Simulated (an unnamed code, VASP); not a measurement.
# MoS2 in two plane-wave programs, part 3 of 3

Wanted: the spread between two codes on one cell, functional and k mesh. The cell is taken from a series of runs on this material, whose earlier steps may have relaxed, scaled, displaced or heated it; both programs get it as it stands.

VASP 6.6.1 and the unnamed code.

So far: VASP: zone-centre phonons, PBEsol, pair 1; the unnamed code: zone-centre phonons, PBEsol, pair 1; Comparison; VASP: zone-centre phonons, PBEsol, pair 2; the unnamed code: zone-centre phonons, PBEsol, pair 2; Side by side.

## 8. The unnamed code: zone-centre phonons, PBEsol, pair 3

Level of this step: the unnamed code beside VASP: Kohn-Sham DFT, plane waves, PBEsol (unnamed code).

Second derivatives magnify differences that forces hide, and they need a tight electronic threshold.

The cell is taken from a series of runs on this material, whose earlier steps may have relaxed, scaled, displaced or heated it; both programs get it as it stands.

File input.yaml:

```yaml
crystal:
  lattice:
    - [3.2034120655, 0.0, 0.0]
    - [-1.6017060327, 2.7742362275, 0.0]
    - [0.0, 0.0, 30.0]
  atoms:
    - { symbol: Mo, position: [0.3333333333, 0.6666666667, 0.3333333333] }
    - { symbol: S, position: [0.6666666667, 0.3333333333, 0.3845760322] }
    - { symbol: S, position: [0.6666666667, 0.3333333333, 0.2820906345] }
  periodic: [true, true, false]
kpoints:
  mp_grid: { grid: [12, 12, 1] }
hamiltonian:
  xc: pbesol
  pseudopotentials: { kind: paw, paw: { folder: soft_1 }, xc_functional: pbe }
scf:
  occupations: { method: fixed }
output:
  eigenvalues: true
phonons:
  method: dfpt
```

The run is started by

```console
dft run input.yaml --threads 4 --pin off --max-ram 16384MiB --backend cpu --events-out ev --progress --plain --runs-dir out
```

Numbers of over 12 decimals in the logs are rounded to 6 here.

The program printed:

```text
[...]
Crystal: 3 atoms, lattice volume = 266.611 Å³
Basis set: ecut = 420 eV, 5309 PW (Γ), exchange–correlation on 48×48×432 points (8 copies of the dense FFT grid, shifted against one another)
Bands: 17, of which v1, the nominal top of the filled ones, is band 13 counted from 1 (12 counted from 0)
Symmetry: 12 space group operations
k-points: 43 of 144 (irreducible under 2 space group operations, time reversal used)
[...]
k-point 2: bands = [... 9 lower, -8.3658, -8.1716, -7.0283, -6.2184, -3.6366, -3.4760, -3.3605, -2.6787]
  k-point 42: bands = [... 9 lower, -9.2031, -8.9553, -7.5513, -6.5879, -3.8702, -3.2556, -2.8752, -1.4101]
[...]
ASR residual: 2.077e-4 → 0.000e0 eV/Å²; symmetrization residual: 1.611e-5 eV/Å²
  ASR residual per site (eV/Å²): 2.08e-4 7.88e-5 7.88e-5
  Γ frequencies (cm⁻¹): 0.00 0.00 0.00 280.01 280.01 376.59 376.59 403.75 462.86
[...]
[key lines of the parts left out:]
SCF converged after 10 iterations
Free energy (F): -6670.138531 eV
Fermi energy:    -5.881209 eV
```

Run time: 23 s. Hardware: 4 threads of Intel Xeon Platinum 8488C (Sapphire Rapids), shared host; peak memory 1.1 GiB.

## 9. VASP: zone-centre phonons, PBEsol, pair 3

The same cell, functional and mesh now go to VASP, with its own data sets.

File INCAR:

```
SYSTEM = MoS2
PREC = Accurate
ENCUT = 500
EDIFF = 1E-08
NELM = 120
ISMEAR = 0
SIGMA = 0.01
LREAL = .FALSE.
ALGO = Normal
GGA = PS
NBANDS = 19
LASPH = .TRUE.
LORBIT = 11
LWAVE = .FALSE.
LCHARG = .FALSE.
ISIF = 2
IBRION = 8
GGA_COMPAT = .FALSE.
EFERMI = MIDGAP
NELMDL = -8
KPAR = 2
```

File POSCAR:

```
MoS2
1.0
    3.2034120655      0.0000000000      0.0000000000
   -1.6017060327      2.7742362275      0.0000000000
    0.0000000000      0.0000000000     30.0000000000
Mo S
1 2
Direct
    0.3333333333      0.6666666667      0.3333333333
    0.6666666666      0.3333333334      0.3845760321
    0.6666666666      0.3333333334      0.2820906344
```

File KPOINTS:

```
Automatic mesh
0
Gamma
12 12 1
0 0 0
```

Potentials, in the order of the species: Mo_sv and S (PBE family, release 64).

The run is started by

```console
mpirun -np 2 vasp_std
```

The program printed:

```text
[... set-up lines as in an earlier step ...]
 entering main loop
       N       E                     dE             d eps       ncg     rms          rms(c)
DAV:   1     0.147253521187E+03    0.14725E+03   -0.12743E+04  1026   0.997E+02
DAV:   2    -0.116769112947E+02   -0.15893E+03   -0.15455E+03  1016   0.213E+02
DAV:   3    -0.247757838671E+02   -0.13099E+02   -0.13048E+02   996   0.567E+01
DAV:   4    -0.249285507095E+02   -0.15277E+00   -0.15232E+00   962   0.689E+00
[...]
DAV:  28    -0.233896668619E+02   -0.54798E-07    0.50027E-10   524   0.688E-05    0.178E-05
DAV:  29    -0.233896668739E+02   -0.11937E-07    0.72051E-10   502   0.275E-05    0.926E-06
DAV:  30    -0.233896668758E+02   -0.19099E-08    0.77723E-10   454   0.152E-05
   1 F= -.23389667E+02 E0= -.23389667E+02  d E =0.000000E+00
 Linear response reoptimize wavefunctions to high precision
DAV:   1    -0.233896668769E+02   -0.11041E-08    0.78450E-10   481   0.103E-05
DAV:   2    -0.233896668768E+02    0.43656E-10    0.79067E-10   508   0.370E-06
 Linear response DOF=           4
 Linear response progress:
[...]
RMM:  11    -0.923673589551E-01   -0.11410E-06   -0.45422E-08  5371   0.460E-05    0.514E-06
RMM:  12    -0.923673924790E-01   -0.33524E-07    0.25893E-08  5454   0.364E-05    0.113E-06
RMM:  13    -0.923673949936E-01   -0.25145E-08    0.28278E-09  5276   0.308E-05    0.677E-07
 first order change of Fermi-energy   0.14836E-03
 force on displaced ion       2 direction 1 :  -9.631   0.000   0.000
 Linear response progress:
  Degree of freedom:   4/  4
       N       E                     dE             d eps       ncg     rms          rms(c)
RMM:   1    -0.171850301669E+00   -0.17185E+00   -0.11713E-01  1794   0.185E+00
RMM:   2    -0.154938582081E+00    0.16912E-01   -0.14452E-02  1216   0.599E-01    0.341E-01
RMM:   3    -0.155029398190E+00   -0.90816E-04   -0.11190E-03  1153   0.180E-01    0.249E-01
RMM:   4    -0.155209932335E+00   -0.18053E-03   -0.42068E-04  1131   0.115E-01    0.556E-02
[...]
RMM:  16    -0.155198447562E+00   -0.29664E-07   -0.18088E-08  1323   0.650E-05    0.689E-06
RMM:  17    -0.155198474373E+00   -0.26811E-07    0.26776E-08  1347   0.577E-05    0.401E-06
RMM:  18    -0.155198472761E+00    0.16119E-08    0.53426E-08  1337   0.482E-05    0.296E-06
 first order change of Fermi-energy   0.22953E+00
 force on displaced ion       2 direction 3 :  -0.000  -0.000 -17.162
 Linear response finished
```

From OUTCAR (step 9):

```text
  Total       -1.7948481     -1.7948481     -0.0192164     -0.0000000     -0.0000000      0.0000000
  in kB      -10.7860090    -10.7860090     -0.1154795     -0.0000000     -0.0000000      0.0000000
  external PRESSURE =      -7.2291658 kB  Pullay stress =       0.0000000 kB

 POSITION                                       TOTAL-FORCE (eV/Angst)
 -----------------------------------------------------------------------------------
     -0.00000      1.84949     10.00000        -0.000000     -0.000000      0.000000
      1.60171      0.92475     11.53728         0.000000      0.000000      0.001337
      1.60171      0.92475      8.46272         0.000000     -0.000000     -0.001337
 -----------------------------------------------------------------------------------
    total drift:                                0.000001     -0.000000      0.000040

[... 2 further parts left out ...]
```

## 10. Comparison

Both answers:

```csv
quantity,unnamed code,VASP,difference
optical mode 1 to 2 (cm⁻¹),280.0,280.0,+0.00 %
optical mode 3 to 4 (cm⁻¹),376.6,376.4,+0.06 %
optical mode 5 (cm⁻¹),403.8,403.3,+0.10 %
optical mode 6 (cm⁻¹),462.9,462.8,+0.01 %
```

Modes are paired by rising frequency, not by their patterns, so a pair may set unlike modes beside each other; they are those without the splitting of longitudinal modes. Where the cell holds vacuum, a pressure given here is an average over it and none of the material.

## 11. What came out

```json
{
 "r.m.s. difference of the optical zone-centre modes, each program's sorted by frequency (zone-centre phonons, PBEsol, pair 1)": "0.24 cm⁻¹",
 "r.m.s. difference of the optical zone-centre modes, each program's sorted by frequency (zone-centre phonons, PBEsol, pair 2)": "0.21 cm⁻¹",
 "r.m.s. difference of the optical zone-centre modes, each program's sorted by frequency (zone-centre phonons, PBEsol, pair 3)": "0.21 cm⁻¹"
}
```

The r.m.s. difference of the optical zone-centre modes, each program's sorted by frequency is 0.24 cm⁻¹ (zone-centre phonons, PBEsol, pair 1). Such differences can come from data sets, numerical settings and the points named under the comparisons, not from the functional's error against experiment.

[Lines on the potential files, build, host, timing and source positions are cut from VASP's logs without a mark.]

[Logs are printed without paths, hosts, clocks, repeated set-up lines and the standing remarks that a program may print on its own settings, such as how far it seeks lower states.]

[Hosts, paths, dates, database ids (printed as entryN), source tags and the programs' standing remarks are cut or masked in the printed files.]

[VASP runs that did not converge can be left out without a line of their own.]
